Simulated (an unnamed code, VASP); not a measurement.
## Cross-check of TiB2 (TiB2 strained to the junction's net) between VASP and the unnamed code

Aim: how closely do two programs agree when they are given the same cell, functional and k mesh? The structure shown is the end of the unnamed-code relaxation below.

Main program and level: unnamed code; plane waves, with VASP 6.6.1 beside it; PBE.

## Step 1: Set-up

Symmetry: P6/mmm, No. 191, hexagonal system. Conventional cell: a = 3.097 Å, b = 3.097 Å, c = 3.194 Å, α = 90.00°, β = 90.00°, γ = 120.00°. Nearest to Ti lie 12 B at 2.40 Å. B has 3 B at 1.79 Å and 6 Ti at 2.40 Å nearest. Farther neighbours are not listed.

Structure file:

```cif
data_structure
_symmetry_space_group_name_H-M 'P6/mmm'
_symmetry_Int_Tables_number 191
_cell_length_a 3.0970
_cell_length_b 3.0970
_cell_length_c 3.1937
_cell_angle_alpha 90.000
_cell_angle_beta 90.000
_cell_angle_gamma 120.000
_cell_volume 26.53
loop_
_atom_site_label
_atom_site_type_symbol
_atom_site_symmetry_multiplicity
_atom_site_Wyckoff_symbol
_atom_site_fract_x
_atom_site_fract_y
_atom_site_fract_z
_atom_site_occupancy
Ti1 Ti 1 a 0.00000 0.00000 0.00000 1
B1 B 2 d 0.33333 0.66667 0.50000 1
```

## Step 2: unnamed code: relaxation, PBE

The unnamed code runs on its default PAW (the set named soft_2) files.

This run makes the geometry at which the two programs are then compared.

input.yaml

```yaml
crystal:
  lattice:
    - [3.097, 0.0, 0.0]
    - [-1.5485, 2.6820806755, 0.0]
    - [0.0, 0.0, 3.1800042904]
  atoms:
    - { symbol: Ti, position: [0.0, 0.0, 0.0] }
    - { symbol: B, position: [0.3333333333, 0.6666666667, 0.5] }
    - { symbol: B, position: [0.6666666667, 0.3333333333, 0.5] }
kpoints:
  mp_grid: { grid: [12, 12, 10] }
scf:
  occupations: { method: fermi_dirac, width: 0.1 }
  max_iter: 150
hamiltonian:
  xc: pbe
relax:
  f_tol: 0.01
  max_steps: 40
  cell: { fix: [a, b, angles] }
```

Launch:

```sh
dft run input.yaml --threads 4 --pin off --max-ram 16384MiB --backend cpu --events-out ev --progress --plain --runs-dir out
```

Numbers of over 12 decimals in the logs are rounded to 6 here.

What it wrote:

```text
Engine: dft, aarch64-unknown-linux-gnu
Pseudopotentials: kind: paw
Pseudopotential: Ti, paw, valence charge 12, recommended cutoff 420 eV (normal), Ti.paw
Pseudopotential: B, paw, valence charge 3, recommended cutoff 420 eV (normal), B.paw
Functional definition: PBE
  parameter kappa = 0.804
  parameter beta = 0.066725
  exchange = pbe_x(kappa = kappa, mu = beta*pi^2/3)
  correlation = pbe_c(beta = beta)
Crystal: 3 atoms, lattice volume = 26.414 Å³
Basis set: ecut = 420 eV, 527 PW (Γ), exchange–correlation on 48×48×48 points (8 copies of the dense FFT grid, shifted against one another)
Bands: 13, of which v1, the nominal top of the filled ones, is band 9 counted from 1 (8 counted from 0)
Symmetry: 24 space group operations
Space group: P6/mmm (ITA 191), of the structure as read, at distance tolerance 3.0e-5 Å
k-points: 114 of 1440
Non-local potential: Ti, projectors of the file, l = 0: 3, l = 1: 2, l = 2: 3, l = 3: 1
Non-local potential: B, projectors of the file, l = 0: 2, l = 1: 2, l = 2: 1
PAW form: soft (Blöchl's): semilocal exchange-correlation on the pseudo side does not see the compensation charge
PAW one-centre angular grid: Ti, 590 points (default); XC on 64 Gauss nodes
PAW one-centre angular grid: B, 110 points (default); XC on 64 Gauss nodes
Initial density: superposition of atomic densities (neutral atoms: chi_scale 0, normalization atom), corrected by the library's trained network
Initial wavefunctions: pseudopotential atomic-orbital guess
Functional: x = pbe(κ = 0.804, μ = 0.219515), c = pbe(β = 0.066725)
SCF iter   1: F=—  HF=-2814.653807 eV  |F-HF|=—  |Δ(HF+E_count)|=         —  Δρ=3.23e-3  dr2=2.31e-3  ethr=1.77e-3  ⟨swp⟩=4.4  Hψ=7238  notcnv=0
preconditioner: auto → none  [metal: Δε(μ)=0.091 eV  Ē_g=7.980 eV  σ=0.100 eV  W_gap=0.22  n_scr=8 (ndim 8)  ℏωp=22.8 eV  f_vac=0.000  D(μ)=0.39/eV (n_scr^D=0)  sad-step TF]
SCF iter   2: F=—  HF=-2814.653194 eV  |F-HF|=—  |Δ(HF+E_count)|=   6.13e-4  Δρ=1.79e-3  dr2=7.72e-4  ethr=1.28e-5  ⟨swp⟩=1.2  Hψ=2477  notcnv=0
SCF iter   3: F=—  HF=-2814.653056 eV  |F-HF|=—  |Δ(HF+E_count)|=   1.38e-4  Δρ=1.42e-4  dr2=5.12e-6  ethr=4.29e-6  ⟨swp⟩=2.4  Hψ=1970  notcnv=0
SCF iter   4: F=—  HF=-2814.653053 eV  |F-HF|=—  |Δ(HF+E_count)|=   2.65e-6  Δρ=2.87e-5  dr2=1.81e-7  ethr=2.85e-8  ⟨swp⟩=2.8  Hψ=2486  notcnv=0
iter 5 did not close the SCF: its close was put off for the readings that it lacked (scf_convergence_deferred on its scf_iter line)
SCF iter   5: F=-2814.653053 eV  HF=-2814.653053 eV  |F-HF|=3.36e-10  |Δ(HF+E_count)|=  5.86e-10  Δρ=2.87e-6  dr2=1.06e-9  ethr=1.00e-9  ⟨swp⟩=3.0  Hψ=2554  notcnv=0
SCF iter   6: F=-2814.653053 eV  HF=-2814.653053 eV  |F-HF|=1.50e-11  |Δ(HF+E_count)|=  4.91e-11  Δρ=4.37e-7  dr2=4.33e-11  ethr=5.88e-12  ⟨swp⟩=1.1  Hψ=4374  notcnv=0
SCF 1 converged in 6 iterations: F = -2814.653053 eV  dr2 = 4.33e-11
  greatest PAW one-centre occupation: 0.999 electrons in one spin orbital (limit 2), on the Ti atom at site 0 (counted from 0), in its partial waves of l = 0
relax step   1: F+E_penalty+E_count = -2814.65305295 eV  Δ(F+E_penalty+E_count) = +0.000e0 eV  max|allowed force component| = 1.110e-16 eV/Å  Δτ_max = 0.0000 Å  P = -7.940 GPa  Ω = 26.414 Å³  fix = [a, b, alpha, beta, gamma]  reactions: a -12.831, b -12.831 GPa  (6 SCF iters, dr2 threshold 1.00e-7 eV, accepted)
[...]
relax step   2: F+E_penalty+E_count = -2814.65354829 eV  Δ(F+E_penalty+E_count) = -4.953e-4 eV  max|allowed force component| = 3.516e-16 eV/Å  Δτ_max = 0.0000 Å  P = -8.854 GPa  Ω = 26.536 Å³  energy of the carried Pulay correction = -1.520e-4 eV  fix = [a, b, alpha, beta, gamma]  reactions: a -13.217, b -13.217 GPa  (6 SCF iters, dr2 threshold 3.00e-7 eV, accepted)
[...]
relax step   3: F+E_penalty+E_count = -2814.65356154 eV  Δ(F+E_penalty+E_count) = -1.325e-5 eV  max|allowed force component| = 3.562e-16 eV/Å  Δτ_max = 0.0000 Å  P = -8.795 GPa  Ω = 26.528 Å³  energy of the carried Pulay correction = -1.420e-4 eV  fix = [a, b, alpha, beta, gamma]  reactions: a -13.192, b -13.192 GPa  (7 SCF iters, dr2 threshold 4.21e-8 eV, accepted)
[...]
relax step   4: F+E_penalty+E_count = -2814.65371326 eV  Δ(F+E_penalty+E_count) = -1.517e-4 eV  max|allowed force component| = 3.562e-16 eV/Å  Δτ_max = 0.0000 Å  P = -8.788 GPa  Ω = 26.528 Å³  fix = [a, b, alpha, beta, gamma]  reactions: a -13.188, b -13.188 GPa  stress off target by 1.10e-2 GPa on what of the cell is left free  SCF on the basis re-selected at this cell (its energy is not comparable with the rows above)  (7 SCF iters)
basis re-selected at this cell: Δ(F+E_penalty+E_count) = -1.517e-4 eV, ΔP = +0.007 GPa vs the last step (what re-selecting the basis moved, of the pressure what is left beyond the Pulay correction that the steps carried, after the strain that the cell walked since its last selection, with what the two solves' SCF thresholds leave and, on support functions, any second-order correction that the steps lacked; it is no m [...]
SCF converged after 7 iterations
Free energy (F): -2814.653713 eV
Harris-Foulkes:  -2814.653713 eV  (|F-HF|=4.55e-13)
Internal energy: -2814.640394 eV  (E = F + TS)
E sigma→0 (E₀):  -2814.647053 eV
Entropy (-TS):   -0.013320 eV (-4.440 meV/atom)
Fermi energy:    14.639261 eV
--- Per-component energies (eV) ---
  E_band       = -102.571916
  E_kinetic    = 372.902235
  E_local      = -806.980350  (includes V_loc(G=0)·N_el)
  E_nonlocal   = 28.527218
  E_hartree    = 340.071722
  E_xc         = -164.132648
  E_vxc        = -201.534087  (∫ρ·V_xc dr)
  E_paw        = -1204.391156  (= ΣΔE_a)
  E_vpaw       = -175.630480  (= ΣTr[D̂ρ^β])
  E_aug_tail   = 0.000103  (compensation charges beyond the density's cutoff)
  E_ewald      = -1380.637520
  E_smearing   = -0.013320  (= −TS)
  E_closure    = -0.000000  (closes the sum)
  Σ components = -2814.653713   (vs F -2814.653713, Δ=0.00e0)
--- Forces (eV/Å), atoms counted from 1 ---
  atom   1  Ti    -0.00000000    -0.00000000     0.00000000
  atom   2  B     -0.00000000     0.00000000     0.00000000
  atom   3  B      0.00000000    -0.00000000    -0.00000000
  max |Σ_I F_I| component: 7.40e-17 eV/Å
--- Stress (GPa, compression-positive) ---
      -13.187956      -0.000000      -0.000000
       -0.000000     -13.187956      -0.000000
       -0.000000      -0.000000       0.010956
  P = ⅓ Tr σ = -8.7883 GPa (-87.883 kbar)
--- Relaxed structure (3 steps of the walk, 3 accepted, 1 SCFs on fresh bases) ---
  F+E_penalty+E_count = -2814.65371326 eV   max|allowed force component| = 3.562e-16 eV/Å   (the final SCF, on the basis selected at the relaxed cell)
  cell:  # Å, volume = 26.5280 Å³
    - [3.097000, 0, 0]
    - [-1.548500, 2.682081, 0]
    - [0, 0, 3.193683]
  atoms:
    - { symbol: Ti, position: [0, 0, 0.0] }
    - { symbol: B, position: [0.333333, 0.666667, 0.5] }
    - { symbol: B, position: [0.666667, 0.333333, 0.5] }
```

Run time: 2.9 s. Hardware: 4 threads of Arm Neoverse V2, shared host; peak memory 0.34 GiB.

## Step 3: VASP: single point, PBE

The same cell, functional, mesh and smearing now go to VASP, with its own data sets.

Lines of VASP's logs that name or quote its potential files are left out.

INCAR

```
SYSTEM = TiB2
PREC = Accurate
ENCUT = 500
EDIFF = 1E-06
NELM = 120
ISMEAR = -1
SIGMA = 0.1
LREAL = .FALSE.
ALGO = Normal
GGA = PE
NBANDS = 15
LASPH = .TRUE.
LORBIT = 11
LWAVE = .FALSE.
LCHARG = .FALSE.
ISIF = 2
GGA_COMPAT = .FALSE.
```

POSCAR

```
TiB2
1.0
    3.0970000000      0.0000000000      0.0000000000
   -1.5485000000      2.6820806755      0.0000000000
    0.0000000000      0.0000000000      3.1936827000
Ti B
1 2
Direct
    0.0000000000      0.0000000000      0.0000000000
    0.3333333333      0.6666666667      0.5000000000
    0.6666666667      0.3333333333      0.5000000000
```

KPOINTS

```
Automatic mesh
0
Gamma
12 12 10
0 0 0
```

PAW data sets: Ti_sv and B (PBE family, release 64).

Launch:

```sh
mpirun -np 1 vasp_std
```

What it wrote:

```text
[banner, memory and clock lines left out]
running    1 mpi-ranks, on    1 nodes
 distrk:  each k-point on    1 cores,    1 groups
 distr:  one band on    1 cores,    1 groups

 POSCAR found type information on POSCAR TiB
 POSCAR found :  2 types and       3 ions
 LDA part: xc-table for (Slater+PW92), standard interpolation
 POSCAR, INCAR and KPOINTS ok, starting setup
 FFT: planning ... GRIDC
 FFT: planning ... GRID_SOFT
 FFT: planning ... GRID
 WAVECAR not read
 entering main loop
       N       E                     dE             d eps       ncg     rms          rms(c)
DAV:   1     0.123129075324E+03    0.12313E+03   -0.89844E+03  3428   0.133E+03
DAV:   2    -0.213813453417E+02   -0.14451E+03   -0.14005E+03  3567   0.355E+02
DAV:   3    -0.290932379590E+02   -0.77119E+01   -0.75939E+01  4923   0.797E+01
DAV:   4    -0.293069230102E+02   -0.21369E+00   -0.21328E+00  4179   0.121E+01
DAV:   5    -0.293136145054E+02   -0.66915E-02   -0.66912E-02  5004   0.180E+00    0.161E+01
DAV:   6    -0.244033470975E+02    0.49103E+01   -0.21624E+01  4793   0.505E+01    0.367E+00
DAV:   7    -0.243916365127E+02    0.11711E-01   -0.12574E+00  3780   0.129E+01    0.317E+00
DAV:   8    -0.243933023992E+02   -0.16659E-02   -0.98697E-02  5708   0.275E+00    0.797E-01
DAV:   9    -0.243907647719E+02    0.25376E-02   -0.43002E-02  4307   0.271E+00    0.259E-01
DAV:  10    -0.243901505725E+02    0.61420E-03   -0.33873E-03  4254   0.727E-01    0.581E-02
DAV:  11    -0.243902004965E+02   -0.49924E-04   -0.51867E-04  4724   0.265E-01    0.656E-02
DAV:  12    -0.243901625805E+02    0.37916E-04   -0.14696E-04  3974   0.158E-01    0.162E-02
DAV:  13    -0.243901625138E+02    0.66777E-07   -0.68656E-06  4991   0.225E-02
   1 F= -.24390163E+02 E0= -.24383489E+02  d E =-.133474E-01
```

Hardware: 1 MPI rank of AMD EPYC 7R13 (Zen 3), shared host.

OUTCAR, selected parts (step 3):

```text
ion  position               nearest neighbor table
   1  0.000  0.000  0.000-   2 2.40   3 2.40   2 2.40   3 2.40   2 2.40   2 2.40   3 2.40   3 2.40
                             3 2.40   3 2.40   2 2.40   2 2.40
   2  0.333  0.667  0.500-   3 1.79   3 1.79   3 1.79   1 2.40   1 2.40   1 2.40   1 2.40   1 2.40
                             1 2.40
   3  0.667  0.333  0.500-   2 1.79   2 1.79   2 1.79   1 2.40   1 2.40   1 2.40   1 2.40   1 2.40
                             1 2.40

  LATTYP: Found a hexagonal cell.
 ALAT       =     3.0970000000
 C/A-ratio  =     1.0312181789

 Subroutine GETGRP returns: Found 24 space group operations
 (whereof 24 operations were pure point group operations)

The static configuration has the point symmetry D_6h.

 Found    114 irreducible k-points:

   k-points           NKPTS =    114   k-points in BZ     NKDIM =    114   number of bands    NBANDS=     15

   dimension x,y,z NGX =    24 NGY =   24 NGZ =   24
   dimension x,y,z NGXF=    48 NGYF=   48 NGZF=   48

   ENCUT  =  500.0 eV  36.75 Ry    6.06 a.u.   5.65  5.65  5.82*2*pi/ulx,y,z

   NELECT =      18.0000    total number of electrons

 k-points in reciprocal lattice and weights: Automatic mesh
   0.00000000  0.00000000  0.00000000       0.001
   0.08333333  0.00000000  0.00000000       0.004
   0.16666667  0.00000000  0.00000000       0.004
   0.25000000  0.00000000  0.00000000       0.004
   0.33333333  0.00000000  0.00000000       0.004
   0.41666667  0.00000000  0.00000000       0.004
   0.50000000  0.00000000  0.00000000       0.002
   0.08333333  0.08333333  0.00000000       0.004
   0.16666667  0.08333333  0.00000000       0.008
[...]
0.33333333  0.25000000  0.50000000       0.008
   0.33333333  0.33333333  0.50000000       0.001

 average (electrostatic) potential at core
       1 -71.3672       2 -22.8402       3 -22.8402

 E-fermi :   9.6375

 k-point     1 :       0.0000    0.0000    0.0000
  band No.  band energies     occupation
    ...
      5      -3.6363      2.00000
      6       6.9046      2.00000
      7       6.9046      2.00000
      8       7.6951      2.00000
      9       7.7046      2.00000
     10      11.4645      0.00000
     11      11.4645      0.00000
     12      13.3345      0.00000
     13      13.3345      0.00000
     14      15.0109      0.00000
    ...

 k-point     2 :       0.0833    0.0000    0.0000
  band No.  band energies     occupation
    ...
      5      -3.5077      2.00000
      6       6.5298      2.00000
      7       6.8845      2.00000
      8       7.5900      2.00000
      9       7.7460      2.00000
     10      11.4295      0.00000
     11      11.7020      0.00000
     12      12.7791      0.00000
     13      12.8577      0.00000
     14      15.5364      0.00000
    ...

 k-point     3 :       0.1667    0.0000    0.0000
  band No.  band energies     occupation
    ...
      5      -3.1287      2.00000
      6       5.5717      2.00000
      7       6.8139      2.00000
      8       7.3369      2.00000
      9       7.8552      2.00000
     10      11.3354      0.00000
     11      12.0364      0.00000
     12      12.2807      0.00000
     13      12.2983      0.00000
     14      16.1019      0.00000
    ...

  Total       -2.1446793     -2.1446793      0.0439415      0.0000000      0.0000000     -0.0000000
  in kB     -129.5293342   -129.5293342      2.6538743      0.0000000      0.0000000     -0.0000000
  external PRESSURE =     -85.4682647 kB  Pullay stress =       0.0000000 kB

  energy-cutoff  :      500.00
  volume of cell :       26.53
      direct lattice vectors                 reciprocal lattice vectors
     3.097000000  0.000000000  0.000000000     0.322893122  0.186422431  0.000000000
    -1.548500000  2.682080675  0.000000000     0.000000000  0.372844862  0.000000000
     0.000000000  0.000000000  3.193682700     0.000000000  0.000000000  0.313118144

 POSITION                                       TOTAL-FORCE (eV/Angst)
 -----------------------------------------------------------------------------------
      0.00000      0.00000      0.00000         0.000000      0.000000      0.000000
     -0.00000      1.78805      1.59684        -0.000000      0.000000      0.000000
      1.54850      0.89403      1.59684         0.000000     -0.000000      0.000000
 -----------------------------------------------------------------------------------
    total drift:                               -0.000000      0.000000      0.000000

  FREE ENERGIE OF THE ION-ELECTRON SYSTEM (eV)
  ---------------------------------------------------
  free  energy   TOTEN  =       -24.3901625138 eV

  energy  without entropy=      -24.3768150945  energy(sigma->0) =      -24.38348880

 total charge
# of ion       s       p       d       tot
------------------------------------------
    1        2.170   6.197   2.011  10.378
    2        0.673   1.276   0.000   1.949
    3        0.673   1.276   0.000   1.949
--------------------------------------------------
tot          3.516   8.750   2.011  14.277

[... 3 further parts left out ...]
```

The run ends at a pressure of -8.55 GPa.

## Step 4: Differences

Known differences besides the potentials themselves: the cutoff is 420 eV in the unnamed code and 500 eV in VASP; the unnamed code's pressure holds a Pulay correction, VASP's none. Total energies have different zeros and are not compared.

Compared:

```csv
quantity,unnamed code,VASP,difference
pressure (GPa),-8.79,-8.55,-0.24
```

## Step 5: Outcome

```json
{
  "difference in pressure (single point, PBE)": "-0.24 GPa"
}
```

**Reading.** The difference in pressure is -0.24 GPa (single point, PBE), within the 1 GPa picked in this series as the mark of a large difference. Such differences can come from data sets, numerical settings and the points named under the comparisons, not from the functional's error against experiment.

[Lines on the potential files, build, host, timing and source positions are cut from VASP's logs without a mark.]

[Logs are printed without paths, hosts, clocks, repeated set-up lines and the standing remarks that a program may print on its own settings, such as how far it seeks lower states.]

[Hosts, paths, dates, database ids (printed as entryN), source tags and the programs' standing remarks are cut or masked in the printed files.]

[VASP runs that did not converge can be left out without a line of their own.]
